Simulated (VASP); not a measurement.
Computed with HSE06 screened hybrid, VASP's PBE PAW potentials (set 64) (plane waves; VASP).

The input files of a VASP run:

KPOINTS:
```
Automatic
0
gamma
 5 5 5
0 0 0
```

File POSCAR:
```
TePb
1.0
  0.0000000000   3.2277190000   3.2277190000
  3.2277190000   0.0000000000   3.2277190000
  3.2277190000   3.2277190000   0.0000000000
Te Pb
1 1
Cart
  0.0000000000   0.0000000000   0.0000000000
  3.2277190000   3.2277190000   3.2277190000
```

### INCAR
```
SYSTEM  =  TePb
PREC  =  Accurate; ENCUT  =  345; LREAL  =  .FALSE.
LASPH  =  .TRUE.; ISYM  =  3
EDIFF  =  1E-6; NELM  =  100; ALGO  =  Normal
LMAXMIX  =  4
ISMEAR  =  0; SIGMA  =  0.02
GGA  =  PE; LHFCALC  =  .TRUE.; AEXX  =  0.25
HFSCREEN  =  0.2; PRECFOCK  =  Fast
ISIF  =  2
LWAVE  =  .FALSE.; LCHARG  =  .FALSE.
```

POTCAR, in this order: Te Pb_d (PBE.64 set). Program: vasp_std.

Output of the run:

### OUTCAR
```
 ion  position               nearest neighbor table
   1  0.000  0.000  0.000-   2 3.23   2 3.23   2 3.23   2 3.23   2 3.23   2 3.23
   2  0.500  0.500  0.500-   1 3.23   1 3.23   1 3.23   1 3.23   1 3.23   1 3.23
  LATTYP: Found a face centered cubic cell.
 ALAT       =     6.4554380000
 Subroutine PRICEL returns:
 Original cell was already a primitive cell.
 Subroutine GETGRP returns: Found 48 space group operations
The static configuration has the point symmetry O_h .
The dynamic configuration has the point symmetry O_h .
 Subroutine INISYM returns: Found 48 space group operations
 Subroutine IBZKPT returns following result:
 Found     10 irreducible k-points:

 Following reciprocal coordinates:
            Coordinates               Weight
  0.000000  0.000000  0.000000      1.000000
  0.200000  0.000000  0.000000      8.000000
  0.400000  0.000000  0.000000      8.000000
  0.200000  0.200000  0.000000      6.000000
  0.400000  0.200000  0.000000     24.000000
 -0.400000  0.200000  0.000000     24.000000
 -0.200000  0.200000  0.000000     12.000000
  0.400000  0.400000  0.000000      6.000000
 -0.400000  0.400000  0.000000     12.000000
...
```

**OSZICAR**
```
       N       E                     dE             d eps       ncg     rms          rms(c)
DAV:   1    -0.355289124741E+04   -0.35529E+04   -0.77119E+03   280   0.106E+03
DAV:   2    -0.368342804617E+04   -0.13054E+03   -0.12892E+03   298   0.306E+02
DAV:   3    -0.369391327864E+04   -0.10485E+02   -0.10183E+02   370   0.944E+01
DAV:   4    -0.369415670970E+04   -0.24343E+00   -0.24340E+00   304   0.176E+01
DAV:   5    -0.903772477531E+01    0.36851E+04   -0.13444E+01   340   0.590E+01    0.160E+01
DAV:   6    -0.898735652528E+01    0.50368E-01   -0.85383E-01   348   0.842E+00    0.690E+00
DAV:   7    -0.899949541827E+01   -0.12139E-01   -0.21347E-01   384   0.226E+00    0.503E+00
DAV:   8    -0.900316019447E+01   -0.36648E-02   -0.14813E-02   354   0.717E-01    0.321E+00
DAV:   9    -0.900198225802E+01    0.11779E-02   -0.94135E-04   328   0.272E-01    0.191E+00
DAV:  10    -0.900159325034E+01    0.38901E-03   -0.67077E-04   316   0.145E-01    0.107E+00
DAV:  11    -0.900153669722E+01    0.56553E-04   -0.20481E-04   380   0.772E-02    0.576E-01
DAV:  12    -0.900152505939E+01    0.11638E-04   -0.35462E-05   402   0.427E-02    0.329E-01
DAV:  13    -0.900152519086E+01   -0.13147E-06   -0.12538E-05   392   0.276E-02    0.194E-01
DAV:  14    -0.900152826006E+01   -0.30692E-05   -0.51823E-06   352   0.183E-02    0.116E-01
DAV:  15    -0.900153064028E+01   -0.23802E-05   -0.18300E-06   276   0.122E-02    0.711E-02
DAV:  16    -0.900153202052E+01   -0.13802E-05   -0.67821E-07   224   0.764E-03    0.443E-02
DAV:  17    -0.900153287002E+01   -0.84950E-06   -0.33795E-07   176   0.531E-03
   1 F= -.90015329E+01 E0= -.90015329E+01  d E =-.891612E-12
```

### OUTCAR
```
------------------------ aborting loop because EDIFF is reached ----------------------------------------
  FORCE on cell =-STRESS in cart. coord.  units (eV):
  Direction    XX          YY          ZZ          XY          YZ          ZX
  --------------------------------------------------------------------------------------
  Total        0.3807564      0.3807564      0.3807564      0.0000000     -0.0000000      0.0000000
  in kB        9.0706974      9.0706974      9.0706974      0.0000000     -0.0000000      0.0000000
  external PRESSURE =       9.0706974 kB  Pullay stress =       0.0000000 kB
  volume of cell :       67.25
      direct lattice vectors                 reciprocal lattice vectors
     0.000000000  3.227719000  3.227719000    -0.154908157  0.154908157  0.154908157
     3.227719000  0.000000000  3.227719000     0.154908157 -0.154908157  0.154908157
     3.227719000  3.227719000  0.000000000     0.154908157  0.154908157 -0.154908157
  FREE ENERGIE OF THE ION-ELECTRON SYSTEM (eV)
  ---------------------------------------------------
  free  energy   TOTEN  =        -9.0015328700 eV

  energy  without entropy=       -9.0015328700  energy(sigma->0) =       -9.00153287

  exchange ACFDT corr.  =         0.00000000  see jH, gK, PRB 81, 115126
```
(Selected blocks of OUTCAR.)

Any Pulay error left in the stress at this cut-off would pull relaxed volumes low.

The structure is rock-salt PbTe from a computed database's entry, with the cell rescaled, so the pressure reflects the chosen volume; how it stands against other phases isn't given here. The cell was not relaxed at this level. The run is one of a series of settings (ENCUT = 345 against the base run), some of them coarse on purpose.
